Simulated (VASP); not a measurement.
All values below come from RPBE GGA, VASP's PBE PAW potentials (set 64) (plane waves; VASP 6.6.1).

The input files of a VASP run:

**POSCAR**
```
MoTe2
1
    1.7956072472    -3.1100825393     0.0000000000
    1.7956072472     3.1100825393    -0.0000000000
   -0.0000000000     0.0000000000    17.9325871286
Te Mo
4 2
Direct
  0.3333330000   0.6666670000   0.8508722958
  0.6666670000   0.3333330000   0.3508722958
  0.6666670000   0.3333330000   0.1491277042
  0.3333330000   0.6666670000   0.6491277042
  0.3333330000   0.6666670000   0.2500000000
  0.6666670000   0.3333330000   0.7500000000
```

KPOINTS:
```
Automatic mesh
0
Gamma
7 7 2
0 0 0
```

**INCAR**
```
ALGO = Normal
EDIFF = 1E-6
EDIFFG = -0.02
ENCUT = 520
GGA = RP
IBRION = 2
ISIF = 3
ISMEAR = 0
LASPH = .True.
LCHARG = .False.
LMAXMIX = 4
LREAL = .False.
LWAVE = .False.
NELM = 100
NSW = 60
PREC = Accurate
SIGMA = 0.05
SYSTEM = MoTe2
```

POTCAR, in this order: Te Mo_sv (PBE.64 set). Program: vasp_std.

Output of the run:

OSZICAR:
```
       N       E                     dE             d eps       ncg     rms          rms(c)
DAV:   1     0.389202724132E+03    0.38920E+03   -0.26793E+04  1208   0.145E+03
DAV:   2    -0.114781084074E+02   -0.40068E+03   -0.39375E+03  1283   0.325E+02
DAV:   3    -0.340597105014E+02   -0.22582E+02   -0.22355E+02  1232   0.657E+01
DAV:   4    -0.349076716307E+02   -0.84796E+00   -0.84508E+00  1372   0.122E+01
DAV:   5    -0.349311942605E+02   -0.23523E-01   -0.23509E-01  1371   0.207E+00    0.195E+01
DAV:   6    -0.342873680610E+02    0.64383E+00   -0.11092E+01  1120   0.158E+01    0.900E+00
DAV:   7    -0.340975137330E+02    0.18985E+00   -0.10380E+01  1099   0.130E+01    0.657E+00
DAV:   8    -0.336653359530E+02    0.43218E+00   -0.16716E+00  1243   0.609E+00    0.264E+00
DAV:   9    -0.336565920090E+02    0.87439E-02   -0.39868E-01  1307   0.277E+00    0.110E+00
DAV:  10    -0.336475477634E+02    0.90442E-02   -0.55033E-02  1389   0.115E+00    0.295E-01
DAV:  11    -0.336479459021E+02   -0.39814E-03   -0.43793E-03  1160   0.376E-01    0.986E-02
DAV:  12    -0.336479989630E+02   -0.53061E-04   -0.32116E-04  1324   0.950E-02    0.432E-02
DAV:  13    -0.336479915054E+02    0.74576E-05   -0.53865E-04  1146   0.137E-01    0.202E-02
DAV:  14    -0.336480004976E+02   -0.89922E-05   -0.38412E-05  1129   0.331E-02    0.821E-03
DAV:  15    -0.336480038003E+02   -0.33027E-05   -0.39778E-06  1052   0.131E-02    0.534E-03
DAV:  16    -0.336480044605E+02   -0.66014E-06   -0.21500E-06   980   0.112E-02
   1 F= -.33648004E+02 E0= -.33648004E+02  d E =-.336480E+02
```

File OUTCAR:
```
------------------------ aborting loop because EDIFF is reached ----------------------------------------
  FORCE on cell =-STRESS in cart. coord.  units (eV):
  Direction    XX          YY          ZZ          XY          YZ          ZX
  --------------------------------------------------------------------------------------
  Total       -0.1145820     -0.1145820      0.0267203      0.0000000      0.0000000     -0.0000000
  in kB       -0.9165808     -0.9165805      0.2137449      0.0000000      0.0000000     -0.0000000
  external PRESSURE =      -0.5398055 kB  Pullay stress =       0.0000000 kB
  volume of cell :      200.29
      direct lattice vectors                 reciprocal lattice vectors
     1.795607247 -3.110082539  0.000000000     0.278457330 -0.160767437  0.000000000
     1.795607247  3.110082539  0.000000000     0.278457330  0.160767437  0.000000000
     0.000000000  0.000000000 17.932587129     0.000000000  0.000000000  0.055764402
 POSITION                                       TOTAL-FORCE (eV/Angst)
 -----------------------------------------------------------------------------------
      1.79561      1.03670     15.25834         0.000000      0.000000     -0.014675
      1.79561     -1.03670      6.29205         0.000000     -0.000000     -0.014675
      1.79561     -1.03670      2.67425         0.000000      0.000000      0.014675
      1.79561      1.03670     11.64054         0.000000     -0.000000      0.014675
      1.79561      1.03670      4.48315        -0.000000      0.000000      0.000000
      1.79561     -1.03670     13.44944        -0.000000     -0.000000      0.000000
 -----------------------------------------------------------------------------------
    total drift:                               -0.000000      0.001750     -0.000023
  FREE ENERGIE OF THE ION-ELECTRON SYSTEM (eV)
  ---------------------------------------------------
  free  energy   TOTEN  =       -33.6480044605 eV

  energy  without entropy=      -33.6480044605  energy(sigma->0) =      -33.64800446

 reached required accuracy - stopping structural energy minimisation
```
(Selected blocks of OUTCAR.)

OUTCAR:
```
 val. band max:        4.7137968248   @ k =   0.2857   0.2857   0.0000

 cond. band min:       6.0298800908   @ k =   0.2857   0.2857   0.0000


 Fermi energy:         4.9668942095

 k-point     1 :       0.0000    0.0000    0.0000
  band No.  band energies     occupation
      1     -55.8914      2.00000
      2     -55.8914      2.00000
      3     -30.0131      2.00000
      4     -30.0131      2.00000
      5     -29.9394      2.00000
      6     -29.9394      2.00000
      7     -29.9394      2.00000
      8     -29.9394      2.00000
      9      -7.5461      2.00000
     10      -7.5391      2.00000
     11      -6.6261      2.00000
     12      -6.6136      2.00000
     13      -0.0064      2.00000
     14       0.0884      2.00000
     15       3.0647      2.00000
     16       3.2020      2.00000
     17       3.2020      2.00000
     18       3.2023      2.00000
     19       3.2023      2.00000
     20       3.4366      2.00000
     21       3.9528      2.00000
     22       3.9529      2.00000
     23       3.9534      2.00000
     24       3.9534      2.00000
     25       4.3807      2.00000
     26       4.5692      2.00000
     27       7.7750      0.00000
     28       7.7751      0.00000
     29       7.7780      0.00000
     30       7.7780      0.00000
     31       8.0396      0.00000

 k-point     2 :       0.1429   -0.0000    0.0000
  band No.  band energies     occupation
      1     -55.8900      2.00000
      2     -55.8900      2.00000
      3     -30.0089      2.00000
      4     -30.0089      2.00000
      5     -29.9586      2.00000
      6     -29.9586      2.00000
      7     -29.9439      2.00000
      8     -29.9439      2.00000
      9      -7.2872      2.00000
     10      -7.2803      2.00000
     11      -6.4462      2.00000
     12      -6.4345      2.00000
     13       0.2760      2.00000
     14       0.3690      2.00000
     15       2.6253      2.00000
     16       2.6269      2.00000
     17       2.6695      2.00000
...
```

Without a dispersion term in the relaxation, distances and binding between the weakly bound layers, chains or molecules are unreliable, and so is what depends on them. Unless said otherwise, spin-orbit coupling is left out, though it shifts the bands of the heavy elements here.

The compound is MoTe2 in the 2H layered structure. It was relaxed first, which changed the volume by +34 %. The start is the result of an earlier pass. The band edges printed are those on the 7 × 7 × 2 mesh, which misses the K point (1/3, 1/3, 0), where the edges of such widely spaced layers lie, so the gap between them is too wide.
